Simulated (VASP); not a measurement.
Write the native input for VASP 6.6.1 that does the following.

```yaml
Task: single point
Functional: r2SCAN
Potentials_or_basis: VASP PAW PBE potentials, release 64 (La, As)
Cutoff: 520 eV
k_mesh: 6 × 6 × 6
Occupations: gaussian, width 0.01 eV
Spin: no spin polarisation
Dipole_correction: no
Further_INCAR_settings: ALGO = Normal; EDIFF = 1e-07; NBANDS = 15
```

Crystal: LaAs.

```
La As
1.0
     0.00000    3.55722    3.01474
     3.55722    0.00000    3.01474
     3.55722    3.55722    0.00000
La As
1 1
Direct
  0.00000 0.00000 0.00000
  0.25000 0.25000 0.25000
```

The cell was built by a generator and needn't be a form met in nature.

The cell isn't the ideal one: epitaxial_xy strain +4.6%.

One way to write it, as run:

POSCAR

```
LaAs
1.0
    0.0000000000      3.5572176384      3.0147422870
    3.5572176384      0.0000000000      3.0147422870
    3.5572176384      3.5572176384      0.0000000000
La As
1 1
Direct
    0.0000000000      0.0000000000      0.0000000000
    0.2500000000      0.2500000000      0.2500000000
```

INCAR.step1

```
  PREC = Accurate
  ENCUT = 520
  ISMEAR = 0
  SIGMA = 0.01
  LREAL = F
  LASPH = T
  NELM = 100
  NBANDS = 15
  GGA = PE
  ALGO = Normal
  EDIFF = 1E-4
  LWAVE = T
  LCHARG = F
```

INCAR.step2

```
  PREC = Accurate
  ENCUT = 520
  EDIFF = 1E-7
  ISMEAR = 0
  SIGMA = 0.01
  LREAL = F
  LASPH = T
  NELM = 100
  ALGO = Normal
  ISIF = 2
  LWAVE = F
  LCHARG = F
  METAGGA = R2SCAN
  LMIXTAU = T
  NBANDS = 15
  ISTART = 1
```

KPOINTS

```
regular mesh
0
Gamma
  6 6 6
```

Potentials or basis: VASP PAW PBE potentials, release 64 (La, As).

The run is started by

```bash
$ cat potpaw_PBE.64/La/POTCAR potpaw_PBE.64/As/POTCAR > POTCAR
$ cp INCAR.step1 INCAR
$ mpirun -np 1 vasp_std > vasp.out
$ cp INCAR.step2 INCAR
$ mpirun -np 1 vasp_std > vasp.out
```

It gave:

The pressure is 0.5 GPa and the band gap on the k mesh is 1.49 eV, direct.

Caveat: the PAW data sets were made with another functional, which shifts forces and pressure a little; spin-orbit coupling is left out, which moves the levels of the heavy elements.

Wall time 120 s on 1 thread of Intel(R) Xeon(R) Platinum 8488C (Sapphire Rapids) (shared host), peak memory 0.24 GiB.
